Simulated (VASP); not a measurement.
The cell holds one PbF2 (fluorite) (111) slab, with vacuum along c, ions free to move until forces fall under 0.03 eV/Å, no reconstruction beyond this cell, dipole correction on. Ionisation potential and electron affinity count from the cell's own band edges, surface states included.

Here is the system:

```
PbF2
1.0
    4.16890     0.00000     0.00000
   -2.08445     3.61037     0.00000
    0.00000     0.00000    25.09984
F Pb
6 3
Direct
  0.66667   0.33333   0.33840
  0.33333   0.66667   0.46428
  0.00000   0.00000   0.40137
  0.00000   0.00000   0.59863
  0.66667   0.33333   0.53572
  0.33333   0.66667   0.66160
  0.33333   0.66667   0.36595
  0.00000   0.00000   0.50000
  0.66667   0.33333   0.63405
```

Level of theory: PBEsol GGA, VASP's PBE PAW potentials (set 64) (plane waves; VASP 6.6.1). Settings: 450 eV cut-off, 6×6×1 Γ-centred mesh, Gaussian smearing of 0.050 eV, potentials F Pb_d.

Slab and bulk use different k-meshes, so the surface energy is good to a few per cent at best.

Question: Predict its surface energy, ionisation potential, electron affinity.

Answer: 
- surface energy = 0.24 J/m²
- ionisation potential = 6.60 eV
- electron affinity = 2.44 eV

The cell is a thin slab with vacuum, built from PbF2 (fluorite, the β form): (111) face.
